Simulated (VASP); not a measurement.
Level of theory: PBE GGA, VASP's PBE PAW potentials (set 64) (plane waves; VASP).

A VASP calculation is set up with these files.

KPOINTS:
```
kpoints
0
G
  5 6 1
```

POSCAR:
```
Nb16HO
1.0
  6.6172211839   0.0000000000   0.0000000000
  3.3086105920   4.6790822166   0.0000000000
  0.0000000000   0.0000000000  21.0551526077
Nb O H
16 1 1
Cartesian
  6.6172211839   2.3369080409   7.0613036229
  3.3086105920   2.3421741757   7.0613036229
  4.9598089391   0.0000000000   7.0648916273
  1.6574122448   0.0000000000   7.0648916273
  0.0000000000   0.0000000000   9.3222526860
  3.3086105919   0.0000000000   9.3127806424
  1.6543052960   2.3395411083   9.3164418387
  4.9629158880   2.3395411083   9.3164418387
  6.6172211839   2.3225205977  11.7434280180
  3.3086105920   2.3565616189  11.7434280180
  4.9451961779   0.0000000000  11.7305978292
  1.6720250060   0.0000000000  11.7305978292
  0.0000000000   0.0000000000  14.3385470865
  3.3086105919   0.0000000000  13.9320314989
  1.6543052960   2.3395411083  13.9820536462
  4.9629158880   2.3395411083  13.9820536462
  0.0000000000   0.0000000000  16.2295948176
  0.0000000000   0.0000000000  17.1769069657
```

### INCAR
```
SYSTEM = Nb16HO
PREC = Normal
ENCUT = 400
EDIFF = 1E-5
NELM = 100
ALGO = Normal
LREAL = .FALSE.
LASPH = .TRUE.
ISMEAR = 1
SIGMA = 0.1
GGA = PE
LMAXMIX = 4
LWAVE = .TRUE.
LCHARG = .FALSE.
NELMIN = 4
LDIPOL = .TRUE.
IDIPOL = 3
DIPOL = 0.5 0.5 0.5
IBRION = 2
ISIF = 2
NSW = 120
EDIFFG = -0.03
```

POTCAR, in this order: Nb_sv O H (PBE.64 set). Program: vasp_std.

The run wrote:

### OSZICAR
```
...
DAV:   7    -0.167098887070E+03    0.11006E-06   -0.49126E-05  4088   0.297E-02
  22 F= -.16709889E+03 E0= -.16709722E+03  d E =-.103302E-02
       N       E                     dE             d eps       ncg     rms          rms(c)
DAV:   1    -0.167098939014E+03   -0.51834E-04   -0.62395E-02  4354   0.887E-01    0.463E-02
DAV:   2    -0.167099387848E+03   -0.44883E-03   -0.34214E-03  5016   0.235E-01    0.690E-02
DAV:   3    -0.167099294734E+03    0.93114E-04   -0.22658E-03  6008   0.169E-01    0.563E-02
DAV:   4    -0.167099194479E+03    0.10026E-03   -0.52167E-04  5064   0.816E-02    0.270E-02
DAV:   5    -0.167099181555E+03    0.12923E-04   -0.48203E-05  4040   0.329E-02    0.175E-02
DAV:   6    -0.167099185500E+03   -0.39449E-05   -0.20100E-05  2936   0.241E-02
  23 F= -.16709919E+03 E0= -.16709752E+03  d E =-.298430E-03
       N       E                     dE             d eps       ncg     rms          rms(c)
DAV:   1    -0.167097564575E+03    0.16170E-02   -0.55957E-01  4304   0.266E+00    0.139E-01
DAV:   2    -0.167100922616E+03   -0.33580E-02   -0.27979E-02  4949   0.677E-01    0.173E-01
DAV:   3    -0.167101021235E+03   -0.98619E-04   -0.18068E-02  6104   0.471E-01    0.184E-01
DAV:   4    -0.167099828643E+03    0.11926E-02   -0.58042E-03  6351   0.266E-01    0.807E-02
DAV:   5    -0.167099719096E+03    0.10955E-03   -0.48813E-04  6152   0.990E-02    0.503E-02
DAV:   6    -0.167099747398E+03   -0.28302E-04   -0.25236E-04  5904   0.739E-02    0.285E-02
DAV:   7    -0.167099730320E+03    0.17078E-04   -0.18156E-04  5896   0.627E-02    0.111E-02
DAV:   8    -0.167099729361E+03    0.95835E-06   -0.11308E-05  2856   0.189E-02
  24 F= -.16709973E+03 E0= -.16709811E+03  d E =-.842292E-03
       N       E                     dE             d eps       ncg     rms          rms(c)
DAV:   1    -0.167099385557E+03    0.34476E-03   -0.10701E-01  4288   0.116E+00    0.609E-02
DAV:   2    -0.167100081156E+03   -0.69560E-03   -0.55780E-03  4984   0.301E-01    0.820E-02
DAV:   3    -0.167100030383E+03    0.50773E-04   -0.36716E-03  6112   0.214E-01    0.785E-02
DAV:   4    -0.167099822740E+03    0.20764E-03   -0.10307E-03  5832   0.113E-01    0.356E-02
DAV:   5    -0.167099800852E+03    0.21888E-04   -0.88842E-05  4680   0.434E-02    0.227E-02
DAV:   6    -0.167099807277E+03   -0.64249E-05   -0.43477E-05  4096   0.311E-02
  25 F= -.16709981E+03 E0= -.16709820E+03  d E =-.920207E-03
       N       E                     dE             d eps       ncg     rms          rms(c)
DAV:   1    -0.167099643108E+03    0.15774E-03   -0.53647E-02  4432   0.868E-01    0.505E-02
DAV:   2    -0.167100235259E+03   -0.59215E-03   -0.41460E-03  5072   0.245E-01    0.877E-02
DAV:   3    -0.167099937947E+03    0.29731E-03   -0.25143E-03  6055   0.181E-01    0.437E-02
DAV:   4    -0.167099904875E+03    0.33072E-04   -0.34588E-04  5080   0.683E-02    0.268E-02
DAV:   5    -0.167099890450E+03    0.14425E-04   -0.66263E-05  4336   0.379E-02    0.174E-02
DAV:   6    -0.167099891566E+03   -0.11159E-05   -0.16004E-05  2776   0.231E-02
  26 F= -.16709989E+03 E0= -.16709831E+03  d E =-.842898E-04
       N       E                     dE             d eps       ncg     rms          rms(c)
DAV:   1    -0.167099892305E+03   -0.18544E-05   -0.34284E-03  4291   0.218E-01    0.139E-02
DAV:   2    -0.167099953811E+03   -0.61506E-04   -0.35045E-04  5160   0.710E-02    0.297E-02
DAV:   3    -0.167099913257E+03    0.40554E-04   -0.26017E-04  3920   0.586E-02    0.119E-02
DAV:   4    -0.167099909544E+03    0.37130E-05   -0.21333E-05  3072   0.215E-02
  27 F= -.16709991E+03 E0= -.16709833E+03  d E =-.102267E-03
       N       E                     dE             d eps       ncg     rms          rms(c)
DAV:   1    -0.167099906672E+03    0.65846E-05   -0.14083E-02  4298   0.434E-01    0.210E-02
DAV:   2    -0.167100010635E+03   -0.10396E-03   -0.81385E-04  5128   0.112E-01    0.313E-02
DAV:   3    -0.167099980819E+03    0.29815E-04   -0.39650E-04  4447   0.715E-02    0.201E-02
DAV:   4    -0.167099969290E+03    0.11529E-04   -0.56683E-05  3128   0.295E-02    0.104E-02
DAV:   5    -0.167099968477E+03    0.81268E-06   -0.65740E-06  2512   0.150E-02
  28 F= -.16709997E+03 E0= -.16709840E+03  d E =-.589339E-04
       N       E                     dE             d eps       ncg     rms          rms(c)
DAV:   1    -0.167099528206E+03    0.44108E-03   -0.12640E-01  4264   0.130E+00    0.655E-02
DAV:   2    -0.167100480254E+03   -0.95205E-03   -0.73502E-03  5167   0.333E-01    0.983E-02
DAV:   3    -0.167100169219E+03    0.31104E-03   -0.35201E-03  6031   0.212E-01    0.588E-02
DAV:   4    -0.167100086728E+03    0.82490E-04   -0.47532E-04  5504   0.783E-02    0.309E-02
DAV:   5    -0.167100091773E+03   -0.50449E-05   -0.10555E-04  4752   0.467E-02    0.262E-02
DAV:   6    -0.167100085510E+03    0.62632E-05   -0.73494E-05  4560   0.414E-02
  29 F= -.16710009E+03 E0= -.16709854E+03  d E =-.175967E-03
       N       E                     dE             d eps       ncg     rms          rms(c)
DAV:   1    -0.167097810976E+03    0.22808E-02   -0.50771E-01  4280   0.260E+00    0.130E-01
DAV:   2    -0.167101581061E+03   -0.37701E-02   -0.29365E-02  5134   0.668E-01    0.194E-01
DAV:   3    -0.167100400724E+03    0.11803E-02   -0.14184E-02  6030   0.425E-01    0.119E-01
DAV:   4    -0.167100052406E+03    0.34832E-03   -0.21305E-03  6895   0.165E-01    0.632E-02
DAV:   5    -0.167100044700E+03    0.77059E-05   -0.37792E-04  5712   0.877E-02    0.497E-02
DAV:   6    -0.167100046524E+03   -0.18243E-05   -0.29986E-04  5784   0.810E-02    0.273E-02
DAV:   7    -0.167100029474E+03    0.17050E-04   -0.16116E-04  5376   0.565E-02    0.106E-02
DAV:   8    -0.167100028834E+03    0.63966E-06   -0.11353E-05  2720   0.194E-02
  30 F= -.16710003E+03 E0= -.16709853E+03  d E =-.119291E-03
       N       E                     dE             d eps       ncg     rms          rms(c)
DAV:   1    -0.167099241901E+03    0.78757E-03   -0.20034E-01  4272   0.163E+00    0.843E-02
DAV:   2    -0.167100791420E+03   -0.15495E-02   -0.11746E-02  5118   0.422E-01    0.126E-01
DAV:   3    -0.167100290713E+03    0.50071E-03   -0.60205E-03  6119   0.278E-01    0.781E-02
DAV:   4    -0.167100124112E+03    0.16660E-03   -0.89551E-04  6039   0.108E-01    0.405E-02
DAV:   5    -0.167100123593E+03    0.51911E-06   -0.15318E-04  5048   0.570E-02    0.321E-02
DAV:   6    -0.167100119055E+03    0.45383E-05   -0.11701E-04  4984   0.511E-02    0.168E-02
DAV:   7    -0.167100112725E+03    0.63293E-05   -0.57868E-05  4440   0.347E-02
  31 F= -.16710011E+03 E0= -.16709858E+03  d E =-.203182E-03
       N       E                     dE             d eps       ncg     rms          rms(c)
DAV:   1    -0.167099952423E+03    0.16663E-03   -0.67334E-02  4216   0.707E-01    0.616E-02
DAV:   2    -0.167100110342E+03   -0.15792E-03   -0.22797E-03  4934   0.163E-01    0.477E-02
DAV:   3    -0.167100597667E+03   -0.48732E-03   -0.28424E-03  5680   0.175E-01    0.106E-01
DAV:   4    -0.167100071761E+03    0.52591E-03   -0.17604E-03  4808   0.137E-01    0.296E-02
DAV:   5    -0.167100079184E+03   -0.74230E-05   -0.83885E-05  4624   0.349E-02
  32 F= -.16710008E+03 E0= -.16709854E+03  d E =0.335415E-04
       N       E                     dE             d eps       ncg     rms          rms(c)
DAV:   1    -0.167100108347E+03   -0.36586E-04   -0.23170E-02  4258   0.417E-01    0.380E-02
DAV:   2    -0.167100170742E+03   -0.62395E-04   -0.87060E-04  5383   0.949E-02    0.305E-02
DAV:   3    -0.167100361730E+03   -0.19099E-03   -0.11456E-03  4968   0.110E-01    0.655E-02
DAV:   4    -0.167100150515E+03    0.21122E-03   -0.74034E-04  4512   0.897E-02    0.162E-02
DAV:   5    -0.167100151899E+03   -0.13846E-05   -0.25331E-05  3752   0.200E-02
  33 F= -.16710015E+03 E0= -.16709863E+03  d E =-.391738E-04
```

### OUTCAR
```
------------------------ aborting loop because EDIFF is reached ----------------------------------------
  FORCE on cell =-STRESS in cart. coord.  units (eV):
  Direction    XX          YY          ZZ          XY          YZ          ZX
  --------------------------------------------------------------------------------------
  Total       -7.4122834    -10.5304472     -2.2222729     -0.0000000      0.0000000      0.0000000
  in kB      -18.2166233    -25.8799049     -5.4615166     -0.0000000      0.0000000      0.0000000
  external PRESSURE =     -16.5193483 kB  Pullay stress =       0.0000000 kB
  volume of cell :      651.92
      direct lattice vectors                 reciprocal lattice vectors
     6.617221184  0.000000000  0.000000000     0.151120836 -0.106858563  0.000000000
     3.308610592  4.679082217  0.000000000     0.000000000  0.213717125  0.000000000
     0.000000000  0.000000000 21.055152608     0.000000000  0.000000000  0.047494313
 POSITION                                       TOTAL-FORCE (eV/Angst)
 -----------------------------------------------------------------------------------
      6.61722      2.32209      7.13360        -0.000000     -0.005140      0.001962
      3.30861      2.35699      7.13360         0.000000      0.005140      0.001962
      4.95190      0.00000      7.13726         0.000862     -0.000000      0.003335
      1.66532      0.00000      7.13726        -0.000862      0.000000      0.003335
      0.00000      0.00000      9.37223         0.000000      0.000000     -0.003223
      3.30861      0.00000      9.33637         0.000000      0.000000     -0.003852
      1.65431      2.33954      9.35885         0.000000      0.000000     -0.005307
      4.96292      2.33954      9.35885         0.000000      0.000000     -0.005307
      6.61722      2.31261     11.71299        -0.000000     -0.010287      0.001940
      3.30861      2.36647     11.71299         0.000000      0.010287      0.001940
      4.93553      0.00000     11.72496         0.008205      0.000000      0.004259
      1.68170      0.00000     11.72496        -0.008205      0.000000      0.004259
      0.00000      0.00000     14.28619         0.000000      0.000000      0.004195
      3.30861      0.00000     13.86362         0.000000      0.000000     -0.002081
      1.65431      2.33954     13.87989         0.000000      0.000000     -0.001421
      4.96292      2.33954     13.87989         0.000000      0.000000     -0.001421
      0.00000      0.00000     16.19542         0.000000      0.000000      0.011596
      0.00000      0.00000     17.16057         0.000000      0.000000     -0.016172
 -----------------------------------------------------------------------------------
    total drift:                               -0.000289     -0.000401      0.003986
  FREE ENERGIE OF THE ION-ELECTRON SYSTEM (eV)
  ---------------------------------------------------
  free  energy   TOTEN  =      -167.1001518991 eV

  energy  without entropy=     -167.0955722897  energy(sigma->0) =     -167.09862536

 reached required accuracy - stopping structural energy minimisation
```
(Selected blocks of OUTCAR.)

File CONTCAR:
```
Nb16HO
   1.00000000000000
     6.6172211838999999    0.0000000000000000    0.0000000000000000
     3.3086105920000000    4.6790822166000003    0.0000000000000000
     0.0000000000000000    0.0000000000000000   21.0551526076999984
  Nb              O               H
    16     1     1
Direct
     0.7518644666359002    0.4962710667282002    0.3388055587753246
     0.2481355333641001    0.5037289332718000    0.3388055587753246
     0.7483355971750626    0.0000000000000000    0.3389794258866445
     0.2516644028249371    0.0000000000000000    0.3389794258866445
     0.0000000000000000    0.0000000000000000    0.4451278431590318
     0.5000000000000000    0.0000000000000000    0.4434247094425038
     0.0000000000000000    0.5000000000000000    0.4444923740440277
     0.5000000000000000    0.5000000000000000    0.4444923740440277
     0.7528777372980550    0.4942445254038974    0.5563005786357346
     0.2471222627019452    0.5057554745961024    0.5563005786357346
     0.7458606762019533    0.0000000000000000    0.5568689493793760
     0.2541393237980463    0.0000000000000000    0.5568689493793760
     0.0000000000000000    0.0000000000000000    0.6785129036159482
     0.5000000000000000    0.0000000000000000    0.6584432081257127
     0.0000000000000000    0.5000000000000000    0.6592158463909509
     0.5000000000000000    0.5000000000000000    0.6592158463909509
     0.0000000000000000    0.0000000000000000    0.7691904326120065
     0.0000000000000000    0.0000000000000000    0.8150294369206986
```

The cell is held fixed (ISIF = 2); only the atoms relax.

The cell is a thin slab with vacuum, built from Nb (bcc): (110) face, OH adsorbed upright on top of a Nb atom. The symmetry of the start (C2v) keeps the OH from tilting or sliding off this site, so the relaxed structure need not be a minimum, nor the most stable site.
